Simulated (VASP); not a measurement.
Output of a VASP run:

File OSZICAR:
```
       N       E                     dE             d eps       ncg     rms          rms(c)
DAV:   1     0.285577528538E+03    0.28558E+03   -0.19058E+04  1664   0.986E+02
DAV:   2     0.235928616017E+01   -0.28322E+03   -0.27759E+03  1928   0.288E+02
DAV:   3    -0.132971214963E+02   -0.15656E+02   -0.15580E+02  1992   0.678E+01
DAV:   4    -0.134872944418E+02   -0.19017E+00   -0.19008E+00  1840   0.775E+00
DAV:   5    -0.134910020254E+02   -0.37076E-02   -0.37070E-02  2048   0.104E+00    0.163E+01
DAV:   6    -0.116425616398E+02    0.18484E+01   -0.50081E+00  2168   0.195E+01    0.127E+01
DAV:   7    -0.116550305670E+02   -0.12469E-01   -0.16319E+00  2008   0.579E+00    0.531E+00
DAV:   8    -0.116406155837E+02    0.14415E-01   -0.18010E-01  1864   0.348E+00    0.795E-01
DAV:   9    -0.116393000060E+02    0.13156E-02   -0.25253E-02  1904   0.139E+00    0.223E-01
DAV:  10    -0.116398063421E+02   -0.50634E-03   -0.16699E-03  1960   0.229E-01    0.177E-01
DAV:  11    -0.116400768573E+02   -0.27052E-03   -0.56305E-04  1848   0.159E-01    0.549E-02
DAV:  12    -0.116401501212E+02   -0.73264E-04   -0.13977E-04  1848   0.728E-02    0.341E-02
DAV:  13    -0.116401526056E+02   -0.24844E-05   -0.53554E-06  1792   0.110E-02    0.200E-02
DAV:  14    -0.116401533474E+02   -0.74175E-06   -0.50191E-06  1488   0.156E-02
   1 F= -.11640153E+02 E0= -.11640153E+02  d E =-.113687E-13
```

File OUTCAR:
```
------------------------ aborting loop because EDIFF is reached ----------------------------------------
  FORCE on cell =-STRESS in cart. coord.  units (eV):
  Direction    XX          YY          ZZ          XY          YZ          ZX
  --------------------------------------------------------------------------------------
  Total        0.0168653      1.5096916      0.6031154      1.1632846     -1.1393164      2.2659045
  in kB        0.1630867     14.5986754      5.8321093     11.2489296    -11.0171578     21.9112323
  external PRESSURE =       6.8646238 kB  Pullay stress =       0.0000000 kB
  volume of cell :      165.69
      direct lattice vectors                 reciprocal lattice vectors
     4.430710000  0.000000000  0.000000000     0.225697462  0.130306504  0.000000000
    -2.215355000  3.837107000  0.000000000     0.000000000  0.260613009  0.000000000
     0.000000000  0.000000000  9.745590000     0.000000000  0.000000000  0.102610514
  FREE ENERGIE OF THE ION-ELECTRON SYSTEM (eV)
  ---------------------------------------------------
  free  energy   TOTEN  =       -11.6401533474 eV

  energy  without entropy=      -11.6401533474  energy(sigma->0) =      -11.64015335
```
(Selected blocks of OUTCAR.)

POSCAR:
```
HgS
1
    4.4307100000     0.0000000000     0.0000000000
   -2.2153550000     3.8371070000     0.0000000000
    0.0000000000     0.0000000000     9.7455900000
Hg S
3 3
Direct
  0.2310780000   0.0073910000   0.6672810000
 -0.0021680000   0.2316150000   0.3326530000
  0.7758410000   0.7568570000   0.0003020000
  0.5263330000   0.0036580000   0.1817210000
  0.0106510000   0.5445490000   0.8210610000
  0.4582650000   0.4559300000   0.4969820000
```

Q: Write an INCAR and KPOINTS that could have produced this output.

A: One answer among several that fit: the input of the run itself, revPBE GGA, plane waves, VASP's PBE PAW potentials (set 64).

File KPOINTS:
```
kpoints
0
Gamma
5 5 2
0 0 0
```

**INCAR**
```
SYSTEM=HgS
LCHARG=.FALSE.
GGA=RE   # revPBE
SIGMA=0.05   # width (eV)
LWAVE=.FALSE.
ISIF=2   # forces and stress, cell fixed
LASPH=.TRUE.   # aspherical one-centre terms
ENCUT=300
LREAL=.FALSE.
NELM=100
LMAXMIX=6
ALGO=Normal   # blocked Davidson
ISMEAR=0   # Gaussian
PREC=Accurate
EDIFF=1E-6
```

POTCAR, in this order: Hg S (PBE.64 set). Program: vasp_std.

The structure comes from a computed database's HgS entry, a phase known from measurement. The cell was not relaxed at this level, atoms are displaced from their ideal sites.
